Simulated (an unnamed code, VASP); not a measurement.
**Cross-check of GaSbP2 (alpha-NaFeO2 type (invented)) between VASP and the unnamed code**

One calculation is typed for both programs; each brings its own data sets. How far apart do they land? The cell is generated by rule, not measured, and may not be a known phase. The cell is taken from a series of runs on this material, whose earlier steps may have relaxed, scaled, displaced or heated it; both programs get it as it stands.

Method: plane waves, with VASP 6.6.1 beside it; PBEsol, in the unnamed code.

## (1) The starting structure

Symmetry: R-3m, No. 166, trigonal system. The conventional cell has a = 3.789 Å, b = 3.789 Å, c = 18.120 Å, α = 90.00°, β = 90.00°, γ = 120.00°. Nearest to Ga lie 6 P at 2.59 Å. Nearest to Sb lie 6 P at 2.73 Å. P has 3 Ga at 2.59 Å and 3 Sb at 2.73 Å nearest. Farther neighbours are not listed.

Structure file:

```xyz
4
Lattice="1.8947 1.0939 6.0399 -1.8947 1.0939 6.0399 0.0000 -2.1878 6.0399" Properties=species:S:1:pos:R:3 pbc="T T T"
Ga    0.0000    0.0000    0.0000
Sb    0.0000    0.0000    9.0599
P     0.0000    0.0000    4.6590
P     0.0000    0.0000   13.4608
```

## (2) VASP: relaxation of cell and atoms, PBEsol

The relaxed volume is the usual yardstick between codes: in a stiff, nearly cubic crystal its relative difference is about their pressure difference at one cell divided by the bulk modulus.

Lines of VASP's logs that name or quote its potential files are left out.

INCAR

```
SYSTEM = GaSbP2
PREC = Accurate
ENCUT = 500
EDIFF = 1E-07
NELM = 120
ISMEAR = 0
SIGMA = 0.1
LREAL = .FALSE.
ALGO = Normal
GGA = PS
NBANDS = 20
LORBIT = 11
LWAVE = .FALSE.
LCHARG = .FALSE.
ISIF = 3
IBRION = 2
NSW = 80
EDIFFG = -0.005
LASPH = .TRUE.
GGA_COMPAT = .FALSE.
NELMIN = 4
KPAR = 2
```

POSCAR

```
GaSbP2
1.0
    1.8947010000      1.0939060000      6.0399440000
   -1.8947010000      1.0939060000      6.0399440000
    0.0000000000     -2.1878120000      6.0399440000
Ga Sb P
1 1 2
Direct
    0.0000000000      0.0000000000      0.0000000000
    0.5000000000      0.5000000000      0.5000000000
    0.2571225826      0.2571225826      0.2571225826
    0.7428774174      0.7428774174      0.7428774174
```

KPOINTS

```
Automatic mesh
0
Gamma
15 15 15
0 0 0
```

The projector-augmented-wave data sets are Ga_d, Sb and P (PBE family, release 64).

Launch:

```console
mpirun -np 2 vasp_std
```

Numbers of over 12 decimals in the logs are rounded to 6 here.

Log:

```text
[banner, memory and clock lines left out]
running    2 mpi-ranks, on    1 nodes
 distrk:  each k-point on    1 cores,    2 groups
 distr:  one band on    1 cores,    1 groups

 POSCAR found type information on POSCAR GaSbP
 POSCAR found :  3 types and       4 ions
|                                                                             |
|               ----> ADVICE to this user running VASP <----                  |
|                                                                             |
|     You enforced a specific xc type in the INCAR file but a different       |
|     [... a line on the potential file left out ...]
|     I HOPE YOU KNOW WHAT YOU ARE DOING!                                     |
|                                                                             |

 LDA part: xc-table for (Slater+PW92), standard interpolation
 POSCAR, INCAR and KPOINTS ok, starting setup
 FFT: planning ... GRIDC
 FFT: planning ... GRID_SOFT
 FFT: planning ... GRID
 WAVECAR not read
 entering main loop
       N       E                     dE             d eps       ncg     rms          rms(c)
DAV:   1     0.164938116505E+03    0.16494E+03   -0.12453E+04 14228   0.163E+03
DAV:   2    -0.284155123700E+01   -0.16778E+03   -0.16156E+03 15132   0.362E+02
DAV:   3    -0.192679085769E+02   -0.16426E+02   -0.15828E+02 16632   0.929E+01
DAV:   4    -0.198448747447E+02   -0.57697E+00   -0.57142E+00 17580   0.167E+01
DAV:   5    -0.198587791055E+02   -0.13904E-01   -0.13889E-01 17528   0.252E+00    0.584E+00
DAV:   6    -0.194780723508E+02    0.38071E+00   -0.10473E+00 20524   0.858E+00    0.369E+00
DAV:   7    -0.194697531216E+02    0.83192E-02   -0.21229E-01 16380   0.266E+00    0.133E+00
DAV:   8    -0.194660114404E+02    0.37417E-02   -0.12833E-02 17128   0.910E-01    0.492E-01
DAV:   9    -0.194656687768E+02    0.34266E-03   -0.17827E-03 16964   0.295E-01    0.121E-01
DAV:  10    -0.194656748182E+02   -0.60414E-05   -0.91674E-05 16804   0.675E-02    0.487E-02
DAV:  11    -0.194656802823E+02   -0.54642E-05   -0.19693E-05 18392   0.269E-02    0.114E-02
DAV:  12    -0.194656803742E+02   -0.91818E-07   -0.22719E-06 16368   0.995E-03    0.768E-03
DAV:  13    -0.194656804460E+02   -0.71845E-07   -0.27676E-07 16512   0.347E-03
   1 F= -.19465680E+02 E0= -.19462373E+02  d E =-.194657E+02
[...]
2 F= -.19468390E+02 E0= -.19465017E+02  d E =-.270974E-02
[...]
3 F= -.19468980E+02 E0= -.19465612E+02  d E =-.329970E-02
[...]
4 F= -.19469696E+02 E0= -.19466402E+02  d E =-.715906E-03
[...]
5 F= -.19469781E+02 E0= -.19466467E+02  d E =-.801303E-03
[...]
6 F= -.19469781E+02 E0= -.19466467E+02  d E =-.800643E-03
 curvature:  -0.69 expect dE=-0.516E-05 dE for cont linesearch -0.131E-05
 ZBRENT: accuracy reached
 trial: gam= 0.00000 g(F)=  0.404E-05 g(S)=  0.345E-05 ort =-0.721E-04 (trialstep = 0.111E+01)
 search vector abs. value=  0.749E-05
 bond charge predicted
       N       E                     dE             d eps       ncg     rms          rms(c)
DAV:   1    -0.194697930570E+02   -0.12275E-04   -0.28456E-04 17216   0.145E-01    0.177E-02
DAV:   2    -0.194697890811E+02    0.39759E-05   -0.21000E-05 18420   0.545E-02    0.969E-03
DAV:   3    -0.194697869593E+02    0.21218E-05   -0.23190E-06 18984   0.227E-02    0.279E-03
DAV:   4    -0.194697867526E+02    0.20675E-06   -0.56683E-07 16608   0.633E-03    0.884E-04
DAV:   5    -0.194697867292E+02    0.23357E-07   -0.53336E-08  8292   0.237E-03
   7 F= -.19469787E+02 E0= -.19466470E+02  d E =-.593612E-05
 trial-energy change:   -0.000006  1 .order   -0.000006   -0.000008   -0.000004
 step:   1.9194(harm=  1.9194)  dis= 0.00060  next Energy=   -19.469788 (dE=-0.718E-05)
 reached required accuracy - stopping structural energy minimisation
```

OUTCAR, selected parts (step 2):

```text
ion  position               nearest neighbor table
   1  0.000  0.000  0.000-   4 2.59   3 2.59   4 2.59   4 2.59   3 2.59   3 2.59
   2  0.500  0.500  0.500-   3 2.73   4 2.73   3 2.73   3 2.73   4 2.73   4 2.73
   3  0.257  0.257  0.257-   1 2.59   1 2.59   1 2.59   2 2.73   2 2.73   2 2.73
   4  0.743  0.743  0.743-   1 2.59   1 2.59   1 2.59   2 2.73   2 2.73   2 2.73

  LATTYP: Found a trigonal (rhomboedric) cell.
 ALAT       =     6.4239742947
 COS(alpha) =     0.8260182177

 Subroutine GETGRP returns: Found 12 space group operations
 (whereof 12 operations were pure point group operations)

The static configuration has the point symmetry D_3d.

 Found    344 irreducible k-points:

   k-points           NKPTS =    344   k-points in BZ     NKDIM =    344   number of bands    NBANDS=     20

   dimension x,y,z NGX =    48 NGY =   48 NGZ =   48
   dimension x,y,z NGXF=    96 NGYF=   96 NGZF=   96

   ENCUT  =  500.0 eV  36.75 Ry    6.06 a.u.  11.71 11.71 11.71*2*pi/ulx,y,z

   NELECT =      28.0000    total number of electrons

 k-points in reciprocal lattice and weights: Automatic mesh
   0.00000000  0.00000000  0.00000000       0.000
   0.06666667  0.00000000  0.00000000       0.002
   0.13333333 -0.00000000  0.00000000       0.002
   0.20000000 -0.00000000  0.00000000       0.002
   0.26666667 -0.00000000  0.00000000       0.002
   0.33333333  0.00000000  0.00000000       0.002
   0.40000000  0.00000000  0.00000000       0.002
   0.46666667 -0.00000000  0.00000000       0.002
   0.06666667  0.06666667  0.00000000       0.002
[...]
0.46666667  0.46666667  0.46666667       0.001
  -0.46666667  0.46666667  0.46666667       0.002

 average (electrostatic) potential at core
       1 -62.2763       2 -85.1544       3 -80.8076       4 -80.8076

 E-fermi :   7.8300

 k-point     1 :       0.0000    0.0000    0.0000
  band No.  band energies     occupation
    ...
     10       6.5700      2.00000
     11       6.5914      2.00000
     12       6.6075      2.00000
     13       7.0660      2.00000
     14       7.0660      2.00000
     15       8.8382      0.00000
     16       8.8382      0.00000
     17       9.2502      0.00000
     18      11.0306      0.00000
     19      13.5508      0.00000
    ...

 k-point     2 :       0.0667    0.0000    0.0000
  band No.  band energies     occupation
    ...
     10       6.2337      2.00000
     11       6.4576      2.00000
     12       6.7149      2.00000
     13       6.8660      2.00000
     14       7.6256      1.99616
     15       8.5617      0.00000
     16       9.1302      0.00000
     17       9.7427      0.00000
     18      11.6151      0.00000
     19      13.2306      0.00000
    ...

 k-point     3 :       0.1333   -0.0000    0.0000
  band No.  band energies     occupation
    ...
      9       4.4292      2.00000
     10       5.0912      2.00000
     11       6.1446      2.00000
     12       6.5065      2.00000
     13       6.5372      2.00000
     14       7.8811      0.46976
     15       8.7553      0.00000
     16       9.7551      0.00000
     17      10.5572      0.00000
     18      11.6114      0.00000
    ...

  Total       -0.0025677     -0.0025677     -0.0127405      0.0000000      0.0000000      0.0000000
  in kB       -0.0545962     -0.0545961     -0.2708959      0.0000000      0.0000000      0.0000000
  external PRESSURE =      -0.1266961 kB  Pullay stress =       0.0000000 kB

  energy-cutoff  :      500.00
  volume of cell :       75.35
      direct lattice vectors                 reciprocal lattice vectors
     1.885065057  1.088342688  6.121388690     0.265242835  0.153138041  0.054453875
    -1.885065057  1.088342688  6.121388690    -0.265242835  0.153138041  0.054453875
     0.000000000 -2.176685375  6.121388690     0.000000000 -0.306276081  0.054453875

 POSITION                                       TOTAL-FORCE (eV/Angst)
 -----------------------------------------------------------------------------------
     -0.00000      0.00000      0.00000         0.000000     -0.000000      0.000000
      0.00000      0.00000      9.18208         0.000000     -0.000000      0.000000
      0.00000      0.00000      4.71813         0.000000     -0.000000     -0.003786
      0.00000      0.00000     13.64603         0.000000      0.000000      0.003786
 -----------------------------------------------------------------------------------
    total drift:                                0.000000     -0.000000     -0.000000

  FREE ENERGIE OF THE ION-ELECTRON SYSTEM (eV)
  ---------------------------------------------------
  free  energy   TOTEN  =       -19.4697867292 eV

  energy  without entropy=      -19.4631540228  energy(sigma->0) =      -19.46647038

 reached required accuracy - stopping structural energy minimisation

 total charge
# of ion       s       p       d       tot
------------------------------------------
    1        0.924   0.652  10.001  11.577
    2        1.217   1.066   0.077   2.360
    3        1.076   1.368   0.000   2.444
    4        1.076   1.368   0.000   2.444
--------------------------------------------------
tot          4.294   4.454  10.078  18.826

[... 3 further parts left out ...]
```

CONTCAR:

```
GaSbP2
   1.00000000000000
     1.8850650568397704    1.0883426876383708    6.1213886904448547
    -1.8850650568397704    1.0883426876383708    6.1213886904448547
     0.0000000000000000   -2.1766853752767417    6.1213886904448547
  Ga              Sb              P
     1     1     2
Direct
     0.0000000000000000    0.0000000000000000    0.0000000000000000
     0.5000000000000000    0.5000000000000000    0.5000000000000000
     0.2569206158847460    0.2569206158847460    0.2569206158847460
     0.7430793841152541    0.7430793841152541    0.7430793841152541
```

The run keeps the 12 symmetry operations of its start, so it cannot find a distortion of lower symmetry.

(Continued in part 2 of 2.)

[Lines on the potential files, build, host, timing and source positions are cut from VASP's logs without a mark.]

[Logs are printed without paths, hosts, clocks, repeated set-up lines and the standing remarks that a program may print on its own settings, such as how far it seeks lower states.]

[Hosts, paths, dates, database ids (printed as entryN), source tags and the programs' standing remarks are cut or masked in the printed files.]

[VASP runs that did not converge can be left out without a line of their own.]
